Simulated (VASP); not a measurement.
Here is the system:

```
CELL_PARAMETERS angstrom
      0.00000     3.16808     3.16808
      3.16808     0.00000     3.16808
      3.16808     3.16808     0.00000
ATOMIC_POSITIONS crystal
  Hg 0.00000 0.00000 0.00000
  Se 0.25000 0.25000 0.25000
```

Level of theory: revPBE GGA, VASP's PBE PAW potentials (set 64) (plane waves; VASP). Numerical set-up: 520 eV cut-off, Gaussian smearing of 0.050 eV, potentials Hg Se.

Q: Give the energies of bands 2 to 11 at the high-symmetry points, in eV from the Fermi level.

A: 
| band | Γ | X | U | L | W |
|---|---|---|---|---|---|
| 2 | -6.51 | -6.32 | -6.31 | -6.38 | -6.27 |
| 3 | -6.51 | -6.14 | -6.20 | -6.38 | -6.22 |
| 4 | -6.51 | -6.14 | -6.07 | -5.93 | -6.00 |
| 5 | -5.97 | -5.89 | -5.93 | -5.93 | -6.00 |
| 6 | -5.97 | -5.69 | -5.58 | -5.73 | -5.53 |
| 7 | -0.99 | -4.49 | -4.57 | -4.67 | -4.60 |
| 8 | 0.00 | -1.80 | -2.27 | -0.75 | -2.10 |
| 9 | 0.00 | -1.80 | -1.47 | -0.75 | -1.94 |
| 10 | 0.00 | 2.68 | 2.82 | 1.16 | 3.26 |
| 11 | 5.67 | 3.42 | 4.63 | 6.35 | 5.34 |

It has no gap at this level: it comes out as a metal or semimetal.

The compound is HgSe in the zinc blende structure. It was relaxed first, which changed the volume by +13 %.
